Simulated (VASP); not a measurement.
Crystal: HfTaN3.

```xyz
5
Lattice="3.7801 0.0000 0.0000 0.0000 3.9020 0.0000 0.0000 0.0000 4.1078" Properties=species:S:1:pos:R:3 pbc="T T T"
Hf    1.8900    1.9510    2.0539
Ta    0.0000    0.0000    0.0000
N     0.0000    1.9510    2.0539
N     1.8900    1.9510    0.0000
N     1.8900    0.0000    2.0539
```

The cell was built by a generator and needn't be a form met in nature.

| Property | Result |
| --- | --- |
| Program | VASP 6.6.1 |
| Task | relaxation of cell and atoms |
| Functional | PBE |
| Potentials or basis | VASP PAW PBE potentials, release 64 (Hf_pv, Ta_pv, N) |
| Cutoff | 520 eV |
| k mesh | 4 × 4 × 4 |
| Occupations | gaussian, width 0.15 eV |
| Spin | no spin polarisation |

At the start: pressure 18.4 GPa; volume 12.12 Å³/atom.

Question: Where does the relaxation end?

Answer: Over 5 steps the energy falls by 99.9 meV/atom and the volume is 13.23 Å³/atom (+9.2 %); space group Pm-3m (No. 221, to 0.05 Å).

The path:
```tsv
step	energy change (eV)	largest force (eV/Å)	pressure (GPa)	volume (Å³)
1	0.0000	0.0000	18.44	60.59
2	-0.0758	0.0000	-16.03	73.56
3	-0.4282	0.0000	-2.56	67.09
4	-0.4439	0.0000	-1.81	66.86
5	-0.4995	0.0000	-0.03	66.16
```

Final structure:
```
Hf Ta N
1.0
     4.03761    0.00000    0.00000
     0.00000    4.04803    0.00000
     0.00000    0.00000    4.04787
Hf Ta N
1 1 3
Direct
  0.50000 0.50000 0.50000
  0.00000 0.00000 0.00000
  0.00000 0.50000 0.50000
  0.50000 0.50000 0.00000
  0.50000 0.00000 0.50000
```

Caveat: the k mesh is coarse (spacing up to 0.42 Å⁻¹), so the values aren't converged.

Timing: the PBE cell relaxation behind this (5 atoms in its input) took 40 s (wall time) on one MPI rank of Intel Xeon 6975P-C (Granite Rapids). Launch command: `mpirun -np 1 vasp_std > vasp.out`. The host was shared, so the time is rough.
